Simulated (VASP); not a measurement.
Given:

```xyz
3
Lattice="3.2789 0.0000 0.0000 -1.6395 2.8396 0.0000 0.0000 0.0000 19.0407" Properties=species:S:1:pos:R:3 pbc="T T T"
Mo     1.6395     0.9465     9.5204
Se     0.0000     1.8931    11.1629
Se     0.0000     1.8931     7.8779
```

The numbers are results of PBE GGA with D3 dispersion (Becke-Johnson damping), VASP's PBE PAW potentials (set 64) (plane waves; VASP 6.6.1), not measurements. Numerical set-up: PREC = Normal, EDIFF = 1E-5, 400 eV cut-off, 12×12×1 Γ-centred mesh, Gaussian smearing of 0.050 eV, potentials Mo_sv Se.

Task: The ions and cell shape at fixed volume are relaxed. What does this cell relax into?

Result: 
```xyz
3
Lattice="3.2846 0.0000 0.0000 -1.6423 2.8446 0.0000 0.0000 0.0000 18.9749" Properties=species:S:1:pos:R:3 pbc="T T T"
Mo     1.6423     0.9482     9.4875
Se     0.0000     1.8964    11.1633
Se     0.0000     1.8964     7.8116
```

Task: How much energy does the relaxation gain?

Result: The energy (σ→0) changes by -7.4 meV/atom, in 5 ionic steps.

The cell is a sheet with vacuum, built from MoSe2 (2H layered).
